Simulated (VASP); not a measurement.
Level of theory: PBE GGA, VASP's PBE PAW potentials (set 64) (plane waves; VASP).

Input for VASP

POSCAR:
```
Ni16
1
    4.9722995727     0.0000000000     0.0000000000
    0.0000000000     4.9722995727     0.0000000000
    0.0000000000     0.0000000000    19.2577982146
Ni
16
Direct
  0.2500000000   0.2500000000   0.3630710000
  0.7500000000   0.2500000000   0.3630710000
  0.2500000000   0.7500000000   0.3630710000
  0.7500000000   0.7500000000   0.3630710000
  0.0000000000   0.0000000000   0.4543570000
  0.5000000000   0.0000000000   0.4543570000
  0.0000000000   0.5000000000   0.4543570000
  0.5000000000   0.5000000000   0.4543570000
  0.2500000000   0.2500000000   0.5456430000
  0.7500000000   0.2500000000   0.5456430000
  0.2500000000   0.7500000000   0.5456430000
  0.7500000000   0.7500000000   0.5456430000
  0.0000000000   0.0000000000   0.6369290000
  0.5000000000   0.0000000000   0.6369290000
  0.0000000000   0.5000000000   0.6369290000
  0.5000000000   0.5000000000   0.6369290000
```

File KPOINTS:
```
kpoints
0
Gamma
  5 5 1
```

INCAR:
```
SYSTEM = Ni16
PREC = Normal; ENCUT = 400; LREAL = F
LASPH = T
EDIFF = 1E-5; NELM = 100; NELMIN = 4
ALGO = Normal; LMAXMIX = 4
ISMEAR = 1; SIGMA = 0.1
GGA = PE
ISPIN = 2; MAGMOM = 16*0.8
IBRION = 2; NSW = 50; ISIF = 2
EDIFFG = -0.03
LWAVE = T; LCHARG = F; LORBIT = 10
DIPOL = 0.5 0.5 0.5
LDIPOL = T; IDIPOL = 3
```

POTCAR, in this order: Ni (PBE.64 set). Program: vasp_std.

Output of the run:

OUTCAR:
```
 ion  position               nearest neighbor table
   1  0.250  0.250  0.363-   5 2.49   6 2.49   7 2.49   8 2.49   2 2.49   3 2.49   3 2.49   2 2.49
  LATTYP: Found a simple tetragonal cell.
 ALAT       =     4.9722995727
 C/A-ratio  =     3.8730164852
 Subroutine PRICEL returns following result:
  LATTYP: Found a simple tetragonal cell.
 ALAT       =     2.4861497863
 C/A-ratio  =     7.7460329705
 Subroutine GETGRP returns: Found 16 space group operations
The static configuration has the point symmetry C_4v.
 The point group associated with its full space group is D_4h.
The dynamic configuration has the point symmetry C_4v.
The overall configuration has the point symmetry C_4v.
 Subroutine INISYM returns: Found 16 space group operations
 Subroutine IBZKPT returns following result:
 Found      6 irreducible k-points:

 Following reciprocal coordinates:
            Coordinates               Weight
  0.000000  0.000000  0.000000      1.000000
  0.200000  0.000000  0.000000      4.000000
  0.400000  0.000000  0.000000      4.000000
  0.200000  0.200000  0.000000      4.000000
  0.400000  0.200000  0.000000      8.000000
...
```

**OSZICAR**
```
...
DAV:  20    -0.806372793006E+02   -0.75572E-04   -0.12942E-05  1772   0.225E-02    0.183E-02
DAV:  21    -0.806374738073E+02   -0.19451E-03   -0.25479E-05  1952   0.466E-02    0.464E-02
DAV:  22    -0.806375804666E+02   -0.10666E-03   -0.14656E-05  1656   0.577E-02    0.997E-03
DAV:  23    -0.806376605522E+02   -0.80086E-04   -0.86056E-06  1664   0.131E-02    0.756E-03
DAV:  24    -0.806377469794E+02   -0.86427E-04   -0.32372E-06  1528   0.168E-02    0.752E-03
DAV:  25    -0.806378570963E+02   -0.11012E-03   -0.43159E-06  1608   0.207E-02    0.104E-02
DAV:  26    -0.806378904777E+02   -0.33381E-04   -0.21705E-06  1480   0.148E-02    0.122E-03
DAV:  27    -0.806379113285E+02   -0.20851E-04   -0.11909E-06  1488   0.606E-03    0.528E-03
DAV:  28    -0.806379198641E+02   -0.85355E-05   -0.52395E-07  1424   0.782E-03
   1 F= -.80637920E+02 E0= -.80641317E+02  d E =-.806379E+02  mag=    11.7882
       N       E                     dE             d eps       ncg     rms          rms(c)
DAV:   1    -0.806637415582E+02   -0.25830E-01   -0.17617E+01  2448   0.131E+01    0.108E+00
DAV:   2    -0.806960548130E+02   -0.32313E-01   -0.22983E-01  2896   0.384E+00    0.203E+00
DAV:   3    -0.807152735462E+02   -0.19219E-01   -0.84272E-02  2696   0.591E+00    0.289E+00
DAV:   4    -0.806914842993E+02    0.23789E-01   -0.15396E-02  2752   0.337E+00    0.337E-01
DAV:   5    -0.806914306434E+02    0.53656E-04   -0.48549E-03  2672   0.386E-01    0.260E-01
DAV:   6    -0.806911636346E+02    0.26701E-03   -0.23900E-03  2552   0.613E-01    0.301E-01
DAV:   7    -0.806909831736E+02    0.18046E-03   -0.49658E-04  2464   0.204E-01    0.190E-01
DAV:   8    -0.806911313611E+02   -0.14819E-03   -0.14068E-04  2856   0.201E-01    0.183E-02
DAV:   9    -0.806913232248E+02   -0.19186E-03   -0.73734E-05  2446   0.440E-02    0.968E-03
DAV:  10    -0.806914819397E+02   -0.15871E-03   -0.33759E-06  1464   0.159E-02    0.121E-02
DAV:  11    -0.806916285481E+02   -0.14661E-03   -0.20550E-06  1456   0.142E-02    0.451E-03
DAV:  12    -0.806918820850E+02   -0.25354E-03   -0.38345E-06  1584   0.616E-03    0.333E-03
DAV:  13    -0.806920582716E+02   -0.17619E-03   -0.24265E-06  1550   0.684E-03    0.209E-03
DAV:  14    -0.806921306246E+02   -0.72353E-04   -0.90640E-07  1462   0.330E-03    0.203E-03
DAV:  15    -0.806921997063E+02   -0.69082E-04   -0.11597E-06  1536   0.354E-03    0.852E-04
DAV:  16    -0.806922436879E+02   -0.43982E-04   -0.15522E-06  1544   0.287E-03    0.735E-04
DAV:  17    -0.806922481863E+02   -0.44984E-05   -0.23567E-07  1440   0.158E-03
   2 F= -.80692248E+02 E0= -.80694308E+02  d E =-.543283E-01  mag=    11.7892
       N       E                     dE             d eps       ncg     rms          rms(c)
DAV:   1    -0.806921064880E+02    0.13720E-03   -0.45499E+00  2448   0.666E+00    0.546E-01
DAV:   2    -0.806994818488E+02   -0.73754E-02   -0.57203E-02  2760   0.185E+00    0.910E-01
DAV:   3    -0.807056611546E+02   -0.61793E-02   -0.21180E-02  2704   0.295E+00    0.151E+00
DAV:   4    -0.806991381798E+02    0.65230E-02   -0.46502E-03  2776   0.180E+00    0.174E-01
DAV:   5    -0.806990958552E+02    0.42325E-04   -0.10452E-03  2672   0.168E-01    0.141E-01
DAV:   6    -0.806989708123E+02    0.12504E-03   -0.55449E-04  2608   0.353E-01    0.186E-01
DAV:   7    -0.806989181887E+02    0.52624E-04   -0.14455E-04  2480   0.144E-01    0.968E-02
DAV:   8    -0.806989952890E+02   -0.77100E-04   -0.33288E-05  2200   0.107E-01    0.647E-03
DAV:   9    -0.806990732906E+02   -0.78002E-04   -0.18789E-05  1622   0.238E-02    0.566E-03
DAV:  10    -0.806991255319E+02   -0.52241E-04   -0.20982E-06  1384   0.853E-03    0.474E-03
DAV:  11    -0.806991939856E+02   -0.68454E-04   -0.75824E-07  1422   0.447E-03    0.326E-03
DAV:  12    -0.806992925695E+02   -0.98584E-04   -0.10336E-06  1486   0.448E-03    0.160E-03
DAV:  13    -0.806993643687E+02   -0.71799E-04   -0.11498E-06  1526   0.318E-03    0.121E-03
DAV:  14    -0.806993984056E+02   -0.34037E-04   -0.37467E-07  1424   0.183E-03    0.129E-03
DAV:  15    -0.806994264464E+02   -0.28041E-04   -0.56484E-07  1472   0.226E-03    0.430E-04
DAV:  16    -0.806994365416E+02   -0.10095E-04   -0.32162E-07  1440   0.165E-03    0.682E-04
DAV:  17    -0.806994384728E+02   -0.19312E-05   -0.82168E-08  1408   0.145E-03
   3 F= -.80699438E+02 E0= -.80700616E+02  d E =-.615186E-01  mag=    11.7902
       N       E                     dE             d eps       ncg     rms          rms(c)
DAV:   1    -0.806994063360E+02    0.30206E-04   -0.16017E-02  2448   0.395E-01    0.323E-02
DAV:   2    -0.806994176950E+02   -0.11359E-04   -0.19663E-04  2664   0.104E-01    0.475E-02
DAV:   3    -0.806994489449E+02   -0.31250E-04   -0.63530E-05  2512   0.171E-01    0.935E-02
DAV:   4    -0.806994281974E+02    0.20747E-04   -0.15262E-05  1560   0.112E-01    0.106E-02
DAV:   5    -0.806994289067E+02   -0.70930E-06   -0.31643E-06  1408   0.948E-03
   4 F= -.80699429E+02 E0= -.80700551E+02  d E =-.615090E-01  mag=    11.7902
       N       E                     dE             d eps       ncg     rms          rms(c)
DAV:   1    -0.807012019985E+02   -0.17738E-02   -0.65821E-01  2448   0.250E+00    0.279E-01
DAV:   2    -0.807114415324E+02   -0.10240E-01   -0.14338E-02  3240   0.242E+00    0.182E+00
DAV:   3    -0.807014346644E+02    0.10007E-01   -0.76409E-03  2816   0.220E+00    0.109E-01
DAV:   4    -0.807018045804E+02   -0.36992E-03   -0.14639E-03  2456   0.179E-01    0.528E-02
DAV:   5    -0.807017575440E+02    0.47036E-04   -0.45777E-05  2592   0.104E-01    0.960E-02
DAV:   6    -0.807016384376E+02    0.11911E-03   -0.87299E-05  2590   0.158E-01    0.216E-02
DAV:   7    -0.807016772073E+02   -0.38770E-04   -0.10012E-05  1472   0.224E-02    0.165E-02
DAV:   8    -0.807017203539E+02   -0.43147E-04   -0.10800E-06  1424   0.123E-02    0.443E-03
DAV:   9    -0.807017553837E+02   -0.35030E-04   -0.75010E-07  1430   0.601E-03    0.303E-03
DAV:  10    -0.807018189381E+02   -0.63554E-04   -0.12615E-06  1494   0.649E-03    0.157E-03
DAV:  11    -0.807018547475E+02   -0.35809E-04   -0.48614E-07  1424   0.334E-03    0.197E-03
DAV:  12    -0.807018737900E+02   -0.19043E-04   -0.19360E-07  1400   0.241E-03    0.952E-04
DAV:  13    -0.807019000831E+02   -0.26293E-04   -0.43707E-07  1440   0.140E-03    0.709E-04
DAV:  14    -0.807019149271E+02   -0.14844E-04   -0.38116E-07  1472   0.118E-03    0.376E-04
DAV:  15    -0.807019172958E+02   -0.23687E-05   -0.73046E-08  1408   0.729E-04
   5 F= -.80701917E+02 E0= -.80703042E+02  d E =-.248839E-02  mag=    11.7930
       N       E                     dE             d eps       ncg     rms          rms(c)
DAV:   1    -0.807005014806E+02    0.14134E-02   -0.59266E+00  2448   0.751E+00    0.875E-01
DAV:   2    -0.808084338110E+02   -0.10793E+00   -0.14888E-01  3160   0.787E+00    0.585E+00
DAV:   3    -0.807030436988E+02    0.10539E+00   -0.81741E-02  2832   0.712E+00    0.334E-01
DAV:   4    -0.807064398386E+02   -0.33961E-02   -0.15799E-02  2496   0.601E-01    0.167E-01
DAV:   5    -0.807062472045E+02    0.19263E-03   -0.47259E-04  3560   0.302E-01    0.248E-01
DAV:   6    -0.807054481733E+02    0.79903E-03   -0.62754E-04  2688   0.436E-01    0.892E-02
DAV:   7    -0.807056446320E+02   -0.19646E-03   -0.98404E-05  2640   0.893E-02    0.516E-02
DAV:   8    -0.807058309588E+02   -0.18633E-03   -0.59714E-06  1548   0.501E-02    0.818E-03
DAV:   9    -0.807060153098E+02   -0.18435E-03   -0.85331E-06  1576   0.123E-02    0.646E-03
DAV:  10    -0.807062103621E+02   -0.19505E-03   -0.23230E-06  1516   0.128E-02    0.663E-03
DAV:  11    -0.807063759338E+02   -0.16557E-03   -0.21067E-06  1518   0.130E-02    0.521E-03
DAV:  12    -0.807064666600E+02   -0.90726E-04   -0.99524E-07  1424   0.521E-03    0.342E-03
DAV:  13    -0.807066212167E+02   -0.15456E-03   -0.28314E-06  1574   0.432E-03    0.155E-03
DAV:  14    -0.807066992295E+02   -0.78013E-04   -0.13525E-06  1512   0.313E-03    0.150E-03
DAV:  15    -0.807067246919E+02   -0.25462E-04   -0.59922E-07  1464   0.187E-03    0.125E-03
DAV:  16    -0.807067319012E+02   -0.72093E-05   -0.29675E-07  1448   0.213E-03
   6 F= -.80706732E+02 E0= -.80707845E+02  d E =-.730299E-02  mag=    11.7999
```

OUTCAR:
```
------------------------ aborting loop because EDIFF is reached ----------------------------------------
  FORCE on cell =-STRESS in cart. coord.  units (eV):
  Direction    XX          YY          ZZ          XY          YZ          ZX
  --------------------------------------------------------------------------------------
  Total       -6.5972043     -6.5972043     -1.0668924      0.0000000     -0.0000000      0.0000000
  in kB      -22.1998127    -22.1998127     -3.5901284      0.0000000     -0.0000000      0.0000000
  external PRESSURE =     -15.9965846 kB  Pullay stress =       0.0000000 kB
  volume of cell :      476.13
      direct lattice vectors                 reciprocal lattice vectors
     4.972299573  0.000000000  0.000000000     0.201114190  0.000000000  0.000000000
     0.000000000  4.972299573  0.000000000     0.000000000  0.201114190  0.000000000
     0.000000000  0.000000000 19.257798215     0.000000000  0.000000000  0.051927016
 POSITION                                       TOTAL-FORCE (eV/Angst)
 -----------------------------------------------------------------------------------
      1.24307      1.24307      7.02767        -0.000000     -0.000000      0.016627
      3.72922      1.24307      7.02767        -0.000000      0.000000      0.016627
      1.24307      3.72922      7.02767        -0.000000     -0.000000      0.016627
      3.72922      3.72922      7.02767        -0.000000     -0.000000      0.016627
      0.00000      4.97230      8.73022         0.000000     -0.000000      0.026105
      2.48615      0.00000      8.73022        -0.000000     -0.000000      0.026105
      0.00000      2.48615      8.73022         0.000000      0.000000      0.026105
      2.48615      2.48615      8.73022         0.000000      0.000000      0.026105
      1.24307      1.24307     10.52758        -0.000000     -0.000000     -0.026105
      3.72922      1.24307     10.52758        -0.000000     -0.000000     -0.026105
      1.24307      3.72922     10.52758         0.000000      0.000000     -0.026105
      3.72922      3.72922     10.52758        -0.000000      0.000000     -0.026105
      0.00000      0.00000     12.23013        -0.000000     -0.000000     -0.016627
      2.48615      4.97230     12.23013         0.000000      0.000000     -0.016627
      0.00000      2.48615     12.23013         0.000000     -0.000000     -0.016627
      2.48615      2.48615     12.23013         0.000000     -0.000000     -0.016627
 -----------------------------------------------------------------------------------
    total drift:                                0.000000      0.000000      0.000000
  FREE ENERGIE OF THE ION-ELECTRON SYSTEM (eV)
  ---------------------------------------------------
  free  energy   TOTEN  =       -80.7067319012 eV

  energy  without entropy=      -80.7100698457  energy(sigma->0) =      -80.70784455

 total charge

# of ion       s       p       d       tot
------------------------------------------
    1        0.481   0.353   8.317   9.151
    2        0.481   0.353   8.317   9.151
    3        0.481   0.353   8.317   9.151
    4        0.481   0.353   8.317   9.151
    5        0.499   0.505   8.305   9.309
    6        0.499   0.505   8.305   9.309
    7        0.499   0.505   8.305   9.309
    8        0.499   0.505   8.305   9.309
    9        0.499   0.505   8.305   9.309
   10        0.499   0.505   8.305   9.309
   11        0.499   0.505   8.305   9.309
   12        0.499   0.505   8.305   9.309
   13        0.481   0.353   8.317   9.151
   14        0.481   0.353   8.317   9.151
   15        0.481   0.353   8.317   9.151
   16        0.481   0.353   8.317   9.151
--------------------------------------------------
tot          7.840   6.861 132.979 147.680

 magnetization (x)

# of ion       s       p       d       tot
------------------------------------------
    1       -0.001  -0.019   0.793   0.774
    2       -0.001  -0.019   0.793   0.774
    3       -0.001  -0.019   0.793   0.774
    4       -0.001  -0.019   0.793   0.774
    5       -0.006  -0.025   0.762   0.731
    6       -0.006  -0.025   0.762   0.731
    7       -0.006  -0.025   0.762   0.731
    8       -0.006  -0.025   0.762   0.731
    9       -0.006  -0.025   0.762   0.731
   10       -0.006  -0.025   0.762   0.731
   11       -0.006  -0.025   0.762   0.731
   12       -0.006  -0.025   0.762   0.731
   13       -0.001  -0.019   0.793   0.774
   14       -0.001  -0.019   0.793   0.774
   15       -0.001  -0.019   0.793   0.774
   16       -0.001  -0.019   0.793   0.774
--------------------------------------------------
tot         -0.054  -0.346  12.443  12.043

 reached required accuracy - stopping structural energy minimisation
```
(Selected blocks of OUTCAR.)

CONTCAR:
```
Ni16
   1.00000000000000
     4.9722995726999999    0.0000000000000000    0.0000000000000000
     0.0000000000000000    4.9722995726999999    0.0000000000000000
     0.0000000000000000    0.0000000000000000   19.2577982146000011
  Ni
    16
Direct
     0.2500000000000000    0.2500000000000000    0.3649260380016847
     0.7500000000000000    0.2500000000000000    0.3649260380016847
     0.2500000000000000    0.7500000000000000    0.3649260380016847
     0.7500000000000000    0.7500000000000000    0.3649260380016847
     0.0000000000000000    1.0000000000000000    0.4533340176192246
     0.5000000000000000    0.0000000000000000    0.4533340176192246
     0.0000000000000000    0.5000000000000000    0.4533340176192246
     0.5000000000000000    0.5000000000000000    0.4533340176192246
     0.2500000000000000    0.2500000000000000    0.5466659823807755
     0.7500000000000000    0.2500000000000000    0.5466659823807755
     0.2500000000000000    0.7500000000000000    0.5466659823807755
     0.7500000000000000    0.7500000000000000    0.5466659823807755
     0.0000000000000000    0.0000000000000000    0.6350739619983152
     0.5000000000000000    1.0000000000000000    0.6350739619983152
     0.0000000000000000    0.5000000000000000    0.6350739619983152
     0.5000000000000000    0.5000000000000000    0.6350739619983152
```

File OUTCAR:
```
 val. band max:        0.3831411147   @ k =   0.4000   0.0000   0.0000

 cond. band min:       0.4079863034   @ k =   0.4000   0.0000   0.0000


 Fermi energy:         0.3914885651

 spin component 1

 k-point     1 :       0.0000    0.0000    0.0000
  band No.  band energies     occupation
      1      -8.0148      1.00000
      2      -6.3318      1.00000
      3      -4.3929      1.00000
      4      -4.2668      1.00000
      5      -4.2668      1.00000
      6      -4.2668      1.00000
      7      -4.2668      1.00000
      8      -4.1287      1.00000
      9      -4.0063      1.00000
     10      -4.0063      1.00000
     11      -3.6735      1.00000
     12      -3.6250      1.00000
     13      -3.6250      1.00000
     14      -3.5276      1.00000
     15      -3.5276      1.00000
     16      -3.5276      1.00000
     17      -3.5276      1.00000
     18      -3.2981      1.00000
     19      -3.2981      1.00000
     20      -3.1748      1.00000
     21      -2.8827      1.00000
     22      -2.8827      1.00000
     23      -2.4491      1.00000
     24      -2.2888      1.00000
     25      -2.2888      1.00000
     26      -2.2888      1.00000
     27      -2.2888      1.00000
     28      -2.1467      1.00000
     29      -2.0980      1.00000
     30      -2.0980      1.00000
     31      -2.0980      1.00000
     32      -2.0980      1.00000
     33      -1.9211      1.00000
     34      -1.9211      1.00000
     35      -1.9107      1.00000
     36      -1.9107      1.00000
     37      -1.9107      1.00000
     38      -1.9107      1.00000
     39      -1.7797      1.00000
     40      -1.7797      1.00000
     41      -1.7797      1.00000
     42      -1.7797      1.00000
     43      -1.6150      1.00000
     44      -1.6150      1.00000
     45      -1.4365      1.00000
     46      -1.4365      1.00000
     47      -1.4365      1.00000
     48      -1.4365      1.00000
     49      -1.3496      1.00000
...
```

The cell is a thin slab with vacuum, built from Ni (fcc): (100) face.
